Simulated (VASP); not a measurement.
Calculation: PBE GGA, VASP's PBE PAW potentials (set 64) (plane waves; VASP 6.6.1).

The input files of a VASP run:

File POSCAR:
```
Ge(111) slab
1
    4.0706487128     0.0000000000     0.0000000000
   -2.0353243564     3.5252850978     0.0000000000
    0.0000000000     0.0000000000    25.2328543594
Ge
6
Direct
  0.6666670000   0.3333330000   0.3819751880
  0.0000000000   0.0000000000   0.3508459391
  0.3333330000   0.6666670000   0.5160643098
  0.6666670000   0.3333330000   0.4839356902
  0.0000000000   0.0000000000   0.6491540609
  0.3333330000   0.6666670000   0.6180248120
```

**KPOINTS**
```
Automatic mesh
0
Gamma
8 8 1
0 0 0
```

**INCAR**
```
SYSTEM = Ge(111) slab
PREC = Normal
ENCUT = 400
EDIFF = 1E-6
NELM = 100
ALGO = Normal
LREAL = .FALSE.
LASPH = .TRUE.
ISMEAR = 1
SIGMA = 0.1
GGA = PE
LMAXMIX = 4
LWAVE = .FALSE.
LCHARG = .FALSE.
NELMIN = 4
LDIPOL = .TRUE.
IDIPOL = 3
DIPOL = 0.5 0.5 0.5
LVHAR = .TRUE.
LORBIT = 11
```

POTCAR, in this order: Ge_d (PBE.64 set). Program: vasp_std. Read from the step before: WAVECAR.

Output

OSZICAR:
```
       N       E                     dE             d eps       ncg     rms          rms(c)
DAV:   1    -0.253432232927E+02   -0.25343E+02   -0.24320E-05  1202   0.254E-01    0.295E-03
DAV:   2    -0.253432226312E+02    0.66155E-06   -0.83741E-06  1114   0.145E-01    0.770E-04
DAV:   3    -0.253432242523E+02   -0.16211E-05   -0.16585E-05  1342   0.352E-02    0.203E-03
DAV:   4    -0.253432242893E+02   -0.36976E-07   -0.38507E-07   542   0.567E-03
   1 F= -.25343224E+02 E0= -.25343632E+02  d E =0.122311E-02
```

### OUTCAR
```
------------------------ aborting loop because EDIFF is reached ----------------------------------------
  FORCE on cell =-STRESS in cart. coord.  units (eV):
  Direction    XX          YY          ZZ          XY          YZ          ZX
  --------------------------------------------------------------------------------------
  Total       -0.2988034     -0.2988033      0.0686542      0.0000000     -0.0000000      0.0000000
  in kB       -1.3221228     -1.3221228      0.3037758      0.0000000     -0.0000000      0.0000000
  external PRESSURE =      -0.7801566 kB  Pullay stress =       0.0000000 kB
  volume of cell :      362.10
      direct lattice vectors                 reciprocal lattice vectors
     4.070648713  0.000000000  0.000000000     0.245661090  0.141832500  0.000000000
    -2.035324356  3.525285098  0.000000000     0.000000000  0.283665001  0.000000000
     0.000000000  0.000000000 25.232854359     0.000000000  0.000000000  0.039630871
 POSITION                                       TOTAL-FORCE (eV/Angst)
 -----------------------------------------------------------------------------------
      2.03533      1.17509      9.63832         0.000000     -0.000000     -0.009868
      0.00000      0.00000      8.85284         0.000000     -0.000000     -0.031054
     -0.00000      2.35019     13.02178        -0.000000      0.000000      0.001621
      2.03533      1.17509     12.21108        -0.000000     -0.000000     -0.001621
      0.00000      0.00000     16.38001        -0.000000      0.000000      0.031054
     -0.00000      2.35019     15.59453         0.000000      0.000000      0.009868
 -----------------------------------------------------------------------------------
    total drift:                                0.000000     -0.000000      0.000000
  FREE ENERGIE OF THE ION-ELECTRON SYSTEM (eV)
  ---------------------------------------------------
  free  energy   TOTEN  =       -25.3432242893 eV

  energy  without entropy=      -25.3444473969  energy(sigma->0) =      -25.34363199

 total charge

# of ion       s       p       d       tot
------------------------------------------
    1        1.155   1.174  10.015  12.344
    2        1.194   1.094  10.000  12.287
    3        1.163   1.163  10.013  12.339
    4        1.163   1.163  10.013  12.339
    5        1.194   1.094  10.000  12.287
    6        1.155   1.174  10.015  12.344
--------------------------------------------------
tot          7.022   6.862  60.056  73.940
```
(Selected blocks of OUTCAR.)

OUTCAR:
```
 val. band max:       -1.2232189225   @ k =   0.2500   0.2500   0.0000

 cond. band min:      -1.0978961702   @ k =   0.0000   0.0000   0.0000


 Fermi energy:        -1.1364195105

 k-point     1 :       0.0000    0.0000    0.0000
  band No.  band energies     occupation
      1     -25.6478      2.00000
      2     -25.6478      2.00000
      3     -25.6159      2.00000
      4     -25.6011      2.00000
      5     -25.5947      2.00000
      6     -25.5947      2.00000
      7     -25.5399      2.00000
      8     -25.5399      2.00000
      9     -25.5353      2.00000
     10     -25.5353      2.00000
     11     -25.4878      2.00000
     12     -25.4878      2.00000
     13     -25.4868      2.00000
     14     -25.4868      2.00000
     15     -25.4465      2.00000
     16     -25.4393      2.00000
     17     -25.4310      2.00000
     18     -25.4310      2.00000
     19     -25.4010      2.00000
     20     -25.4010      2.00000
     21     -25.3940      2.00000
     22     -25.3937      2.00000
     23     -25.3084      2.00000
     24     -25.3084      2.00000
     25     -25.3083      2.00000
     26     -25.3083      2.00000
     27     -25.2748      2.00000
     28     -25.2748      2.00000
     29     -25.2748      2.00000
     30     -25.2747      2.00000
     31     -12.9243      2.00000
     32     -12.2915      2.00000
     33     -11.6287      2.00000
     34      -7.0938      2.00000
     35      -5.1052      2.00000
     36      -2.7066      2.00000
     37      -1.9569      2.00000
     38      -1.9568      2.00000
     39      -1.5152      2.00000
     40      -1.5152      2.00000
     41      -1.0979      0.39852
     42      -1.0978      0.39788
     43      -0.7577     -0.00000
     44      -0.4538     -0.00000
     45      -0.0249     -0.00000
     46       0.1928     -0.00000
     47       2.1968      0.00000
     48       2.1969      0.00000
     49       2.7725      0.00000
     50       2.7725      0.00000

...
```

The cell is a thin slab with vacuum, built from Ge (diamond): (111) face.
